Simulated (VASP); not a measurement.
A 63-atom supercell of C (diamond) starts with Al on the C site and a neighbouring C vacancy, in charge state -1. On relaxing, Al moves to about midway between the two sites. The atoms are relaxed twice in a fixed cell: without spin polarisation, and with spin polarisation and the total moment held at 2 μB. The run without spin polarisation spreads its electrons over a partly filled level at the Fermi energy, so it is no true singlet; an open-shell singlet was not tried. These are PBE GGA, VASP's PBE PAW potentials (set 64) (plane waves; VASP 6.6.1) values and carry that method's errors. Settings: PREC = Normal, LREAL = Auto, ISYM = 0, NELECT = 252.0, EDIFF = 1E-5, 400 eV cut-off, 1×1×1 Γ-centred mesh, Gaussian smearing of 0.050 eV, potentials C Al.

The cell is charged, with a uniform compensating background. The supercell is sampled at Γ alone, which is coarse: total energies, pressure and levels can be off, energies of defects by several tenths of an eV.

Q: Which of the two runs lies lower, and by how much?

A: The run with 2 μB lies lower than the one without spin polarisation, by 0.20 eV.

The cell is a supercell with a defect, built from C (diamond).
